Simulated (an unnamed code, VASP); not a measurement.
# SnSe: VASP beside the unnamed code, part 2 of 2

Wanted: the spread between two codes on one cell, functional and k mesh. The cell is generated by rule, not measured, and may not be a known phase. The cell is taken from a series of runs on this material, whose earlier steps may have relaxed, scaled, displaced or heated it; both programs get it as it stands.

VASP 6.6.1 and the unnamed code.

So far: The starting structure; the unnamed code: relaxation of cell and atoms, PBEsol, pair 1; VASP: relaxation of cell and atoms, PBEsol, pair 1; Differences.

### Step 5. VASP: relaxation of cell and atoms, PBEsol, pair 2

Level of this step: PBEsol; plane waves and PAW (Sn_d, Se); invented cell (VASP).

The relaxed volume is the usual yardstick between codes: in a stiff, nearly cubic crystal its relative difference is about their pressure difference at one cell divided by the bulk modulus. This pair takes another cell of the material, with 2 atoms against 4 for the pair before.

The input, INCAR:

```
SYSTEM = SnSe
PREC = Accurate
ENCUT = 500
EDIFF = 1E-07
NELM = 120
ISMEAR = 1
SIGMA = 0.15
LREAL = .FALSE.
ALGO = Normal
GGA = PS
NBANDS = 16
LORBIT = 11
LWAVE = .FALSE.
LCHARG = .FALSE.
ISIF = 3
IBRION = 2
NSW = 80
EDIFFG = -0.005
LASPH = .TRUE.
GGA_COMPAT = .FALSE.
NELMIN = 4
KPAR = 2
```

The input, POSCAR:

```
SnSe
1.0
    3.9024070000      0.0000000000      0.0000000000
    0.0000000000      1.9411890000      3.4157010000
    0.0000000000     -1.9411890000      3.4157010000
Sn Se
1 1
Direct
    0.0000000000      0.9589983140      0.9589983140
    0.4999998719      0.2910019056      0.2910019056
```

The input, KPOINTS:

```
Automatic mesh
0
Gamma
10 12 12
0 0 0
```

Potentials, in the order of the species: Sn_d and Se (PBE family, release 64).

On the command line:

```console
$ mpirun -np 2 vasp_std
```

Numbers of over 12 decimals in the logs are rounded to 6 here.

The program printed:

```text
[banner, memory and clock lines left out]
running    2 mpi-ranks, on    1 nodes
[...]
[... a notice as in an earlier step ...]

 LDA part: xc-table for (Slater+PW92), standard interpolation
 POSCAR, INCAR and KPOINTS ok, starting setup
[...]
entering main loop
       N       E                     dE             d eps       ncg     rms          rms(c)
DAV:   1     0.123152490342E+03    0.12315E+03   -0.91786E+03  8304   0.159E+03
DAV:   2     0.159115311427E+01   -0.12156E+03   -0.11857E+03  9064   0.356E+02
DAV:   3    -0.869544295160E+01   -0.10287E+02   -0.10189E+02 10392   0.892E+01
DAV:   4    -0.891947211390E+01   -0.22403E+00   -0.22395E+00 10136   0.148E+01
[...]
DAV:  10    -0.872885130829E+01   -0.16521E-04   -0.59020E-05  9416   0.505E-02    0.888E-03
DAV:  11    -0.872885205096E+01   -0.74267E-06   -0.41802E-06 12384   0.184E-02    0.186E-03
DAV:  12    -0.872885207657E+01   -0.25608E-07   -0.30052E-07 10432   0.685E-03
   1 F= -.87288521E+01 E0= -.87292163E+01  d E =-.872885E+01
[... from here on, the cycles between the ionic steps are left out ...]
   2 F= -.87293286E+01 E0= -.87296698E+01  d E =-.476567E-03
   3 F= -.87293857E+01 E0= -.87297087E+01  d E =-.533632E-03
   4 F= -.87297160E+01 E0= -.87299836E+01  d E =-.330307E-03
   5 F= -.87297729E+01 E0= -.87300068E+01  d E =-.387190E-03
   6 F= -.87297739E+01 E0= -.87300029E+01  d E =-.388237E-03
   7 F= -.87298085E+01 E0= -.87300430E+01  d E =-.345150E-04
   8 F= -.87298446E+01 E0= -.87300905E+01  d E =-.706396E-04
   9 F= -.87298575E+01 E0= -.87301125E+01  d E =-.128650E-04
  10 F= -.87298588E+01 E0= -.87301120E+01  d E =-.142338E-04
[...]
reached required accuracy - stopping structural energy minimisation
```

Parts of OUTCAR (step 5):

```text
  Total        0.0088650     -0.0026640     -0.0004104      0.0000000      0.0000000      0.0000000
  in kB        0.2722611     -0.0818158     -0.0126052      0.0000000      0.0000000      0.0000000
  external PRESSURE =       0.0592800 kB  Pullay stress =       0.0000000 kB

 POSITION                                       TOTAL-FORCE (eV/Angst)
 -----------------------------------------------------------------------------------
      0.00000      0.00000      6.53324         0.000000      0.000000     -0.000842
      1.94359      0.00000      1.98823         0.000000      0.000000      0.000842
 -----------------------------------------------------------------------------------
    total drift:                                0.000131     -0.000000     -0.000554

  FREE ENERGIE OF THE ION-ELECTRON SYSTEM (eV)
  ---------------------------------------------------
  free  energy   TOTEN  =        -8.7298588192 eV

  energy  without entropy=       -8.7306184198  energy(sigma->0) =       -8.73011202

[... 1 part as in an earlier step ...]

[... 3 further parts left out ...]
[key lines of the parts left out:]
E-fermi :   5.8196
```

The run keeps the 4 symmetry operations of its start, so it cannot find a distortion of lower symmetry.

### Step 6. The unnamed code: relaxation of cell and atoms, PBEsol, pair 2

The same cell, functional, mesh and smearing now go to the unnamed code, which takes its cutoff from its data sets.

The cell is taken from a series of runs on this material, whose earlier steps may have relaxed, scaled, displaced or heated it; both programs get it as it stands.

The input, input.yaml:

```yaml
crystal:
  lattice:
    - [3.9024068308, 0.0, 0.0]
    - [0.0, 1.9411894787, 3.4157013218]
    - [0.0, -1.9411894787, 3.4157013218]
  atoms:
    - { symbol: Sn, position: [0.0, 0.9589981871, 0.9589981871] }
    - { symbol: Se, position: [0.5, 0.2910018129, 0.2910018129] }
kpoints:
  mp_grid: { grid: [10, 12, 12] }
hamiltonian:
  xc: pbesol
scf:
  occupations: { method: methfessel_paxton, width: 0.15 }
output:
  forces: true
  stress: true
  eigenvalues: true
relax:
  adjacent_minimum: "off"
  f_tol: 0.001
  max_steps: 60
  cell: { stress_tol: 0.01 }
```

On the command line:

```console
$ dft run input.yaml --threads 4 --pin off --max-ram 7168MiB --backend cpu --events-out ev --progress --plain --runs-dir out
```

The program printed:

```text
[...]
Crystal: 2 atoms, lattice volume = 51.750 Å³
Basis set: ecut = 420 eV, 1049 PW (Γ), exchange–correlation on 54×54×54 points (8 copies of the dense FFT grid, shifted against one another)
Bands: 19, of which v1, the nominal top of the filled ones, is band 15 counted from 1 (14 counted from 0)
Symmetry: 4 space group operations
[...]
k-points: 258 of 1440 (time reversal used)
[...]
--- Relaxed structure (5 steps of the walk, 5 accepted, 1 SCFs on fresh bases) ---
[...]
cell:  # Å, volume = 52.1331 Å³
    - [3.887026, 0, -3.8407380766218554e-18]
    - [-3.3617238524348026e-18, 1.967171, 3.408977]
    - [-3.361723852434804e-18, -1.967171, 3.408977]
  atoms:
    - { symbol: Sn, position: [-1.9233620457995398e-19, 0.958338, 0.958338] }
    - { symbol: Se, position: [0.5, 0.291662, 0.291662] }
[key lines of the parts left out:]
SCF converged after 7 iterations
Free energy (F): -11374.607198 eV
Fermi energy:    9.474949 eV
P = ⅓ Tr σ = 0.0014 GPa (0.014 kbar)
```

The job ended after 34 s (4 threads of Arm Neoverse V2, shared host).

### Step 7. Comparison

What differs besides the data sets and the points named for the pairs above, as far as they apply: the data sets hold 30 valence electrons in the unnamed code (on its default PAW (the set named soft_2) files) and 20 in VASP. Total energies have different zeros and are not compared.

Both answers:

| quantity | unnamed code | VASP | difference |
| --- | --- | --- | --- |
| volume (Å³) | 52.13 | 52.17 | -0.07 % |
| edge a after relaxation, in the typed setting (Å) | 3.887 | 3.887 | -0.01 % |
| edge b after relaxation, in the typed setting (Å) | 3.936 | 3.936 | -0.01 % |

### Step 8. VASP: relaxation of cell and atoms, PBEsol, pair 3

The relaxed volume is the usual yardstick between codes: in a stiff, nearly cubic crystal its relative difference is about their pressure difference at one cell divided by the bulk modulus.

INCAR is that of step 5.

The input, POSCAR:

```
SnSe
1.0
    3.9022710000      0.0000000000      0.0000000000
    0.0000000000      1.9422270000      3.4142980000
    0.0000000000     -1.9422270000      3.4142980000
Sn Se
1 1
Direct
    0.5000001281      0.9590385784      0.9590385784
    0.0000000000      0.2909612752      0.2909612752
```

KPOINTS is that of step 5.

On the command line:

```console
$ mpirun -np 2 vasp_std
```

The program printed:

```text
[... set-up lines as in an earlier step ...]
 entering main loop
       N       E                     dE             d eps       ncg     rms          rms(c)
DAV:   1     0.130212120048E+03    0.13021E+03   -0.10040E+04  8320   0.157E+03
DAV:   2     0.235917823692E+01   -0.12785E+03   -0.12470E+03  8992   0.366E+02
DAV:   3    -0.868273708519E+01   -0.11042E+02   -0.10928E+02 10400   0.920E+01
DAV:   4    -0.892020143800E+01   -0.23746E+00   -0.23742E+00 10120   0.152E+01
[...]
DAV:  10    -0.872890379498E+01   -0.16956E-04   -0.62717E-05  9320   0.512E-02    0.933E-03
DAV:  11    -0.872890461062E+01   -0.81564E-06   -0.46930E-06 12528   0.194E-02    0.187E-03
DAV:  12    -0.872890462199E+01   -0.11363E-07   -0.27668E-07 10224   0.657E-03
   1 F= -.87289046E+01 E0= -.87292710E+01  d E =-.872890E+01
[... from here on, the cycles between the ionic steps are left out ...]
   2 F= -.87293605E+01 E0= -.87297033E+01  d E =-.455900E-03
   3 F= -.87294115E+01 E0= -.87297366E+01  d E =-.506834E-03
   4 F= -.87297260E+01 E0= -.87299954E+01  d E =-.314527E-03
   5 F= -.87297809E+01 E0= -.87300164E+01  d E =-.369451E-03
   6 F= -.87297820E+01 E0= -.87300122E+01  d E =-.370532E-03
   7 F= -.87298137E+01 E0= -.87300500E+01  d E =-.317069E-04
   8 F= -.87298524E+01 E0= -.87301026E+01  d E =-.703811E-04
   9 F= -.87298523E+01 E0= -.87301127E+01  d E =0.104832E-06
  10 F= -.87298607E+01 E0= -.87301163E+01  d E =-.833602E-05
[...]
reached required accuracy - stopping structural energy minimisation
```

Parts of OUTCAR (step 8):

```text
  Total        0.0089652      0.0012070     -0.0013670      0.0000000      0.0000000      0.0000000
  in kB        0.2753625      0.0370720     -0.0419882      0.0000000      0.0000000      0.0000000
  external PRESSURE =       0.0901487 kB  Pullay stress =       0.0000000 kB

 POSITION                                       TOTAL-FORCE (eV/Angst)
 -----------------------------------------------------------------------------------
      1.94371      0.00000      6.53539         0.000000      0.000000     -0.000932
      0.00000      0.00000      1.98867         0.000000      0.000000      0.000932
 -----------------------------------------------------------------------------------
    total drift:                               -0.000284     -0.000000     -0.000153

  FREE ENERGIE OF THE ION-ELECTRON SYSTEM (eV)
  ---------------------------------------------------
  free  energy   TOTEN  =        -8.7298607047 eV

  energy  without entropy=       -8.7306274128  energy(sigma->0) =       -8.73011627

[... 2 parts as in an earlier step ...]

[... 2 further parts left out ...]
[key lines of the parts left out:]
E-fermi :   5.8206
```

### Step 9. The unnamed code: relaxation of cell and atoms, PBEsol, pair 3

The same cell, functional, mesh and smearing now go to the unnamed code, which takes its cutoff from its data sets.

The cell is taken from a series of runs on this material, whose earlier steps may have relaxed, scaled, displaced or heated it; both programs get it as it stands.

input.yaml, the sections that differ from step 6:

```yaml
crystal:
  lattice:
    - [3.9022710006, 0.0, 0.0]
    - [0.0, 1.9422270034, 3.4142977646]
    - [0.0, -1.9422270034, 3.4142977646]
  atoms:
    - { symbol: Sn, position: [0.5, 0.9590386733, 0.9590386733] }
    - { symbol: Se, position: [0.0, 0.2909613267, 0.2909613267] }
# kpoints, hamiltonian, scf, output, relax: as in step 6
```

On the command line:

```console
$ dft run input.yaml --threads 4 --pin off --max-ram 7168MiB --backend cpu --events-out ev --progress --plain --runs-dir out
```

The program printed:

```text
[...]
Crystal: 2 atoms, lattice volume = 51.755 Å³
Basis set: ecut = 420 eV, 1049 PW (Γ), exchange–correlation on 54×54×54 points (8 copies of the dense FFT grid, shifted against one another)
Bands: 19, of which v1, the nominal top of the filled ones, is band 15 counted from 1 (14 counted from 0)
Symmetry: 4 space group operations
[...]
k-points: 258 of 1440 (time reversal used)
[...]
--- Relaxed structure (5 steps of the walk, 5 accepted, 1 SCFs on fresh bases) ---
[...]
cell:  # Å, volume = 52.1334 Å³
    - [3.887054, -1.9330460735115672e-18, 0]
    - [-9.621100846694752e-19, 1.967133, 3.409035]
    - [9.621100846694771e-19, -1.967133, 3.409035]
  atoms:
    - { symbol: Sn, position: [0.500000, 0.958341, 0.958341] }
    - { symbol: Se, position: [0, 0.291659, 0.291659] }
[key lines of the parts left out:]
SCF converged after 7 iterations
Free energy (F): -11374.607198 eV
Fermi energy:    9.474858 eV
P = ⅓ Tr σ = 0.0010 GPa (0.010 kbar)
```

Run time: 34 s. Hardware: 4 threads of Arm Neoverse V2, shared host.

### Step 10. Comparison

What differs besides the data sets and the points named for the pairs above, as far as they apply: the data sets hold 30 valence electrons in the unnamed code (on its default PAW (the set named soft_2) files) and 20 in VASP. Total energies have different zeros and are not compared.

The two programs side by side:

| quantity | unnamed code | VASP | difference |
| --- | --- | --- | --- |
| volume (Å³) | 52.13 | 52.16 | -0.06 % |
| edge a after relaxation, in the typed setting (Å) | 3.887 | 3.887 | -0.01 % |
| edge b after relaxation, in the typed setting (Å) | 3.936 | 3.937 | -0.02 % |

### Step 11. Results

```json
{
 "difference in volume (relaxation of cell and atoms, PBEsol, pair 1)": "-0.100 %",
 "difference in volume (relaxation of cell and atoms, PBEsol, pair 2)": "-0.067 %",
 "difference in volume (relaxation of cell and atoms, PBEsol, pair 3)": "-0.057 %"
}
```

The difference in volume is -0.100 % (relaxation of cell and atoms, PBEsol, pair 1), within the 1.2 % picked in this series as the mark of a large difference, as far as the stopping tolerances let one tell. The data sets hold unlike numbers of valence electrons (60 in the unnamed code and 40 in VASP and 30 in the unnamed code and 20 in VASP), so part of the differences may come from the potentials. 3 further pairs of this series are not shown here. Such differences can come from data sets, numerical settings and the points named under the comparisons, not from the functional's error against experiment.

[Lines on the potential files, build, host, timing and source positions are cut from VASP's logs without a mark.]

[Logs are printed without paths, hosts, clocks, repeated set-up lines and the standing remarks that a program may print on its own settings, such as how far it seeks lower states.]

[Hosts, paths, dates, database ids (printed as entryN), source tags and the programs' standing remarks are cut or masked in the printed files.]

[VASP runs that did not converge can be left out without a line of their own.]
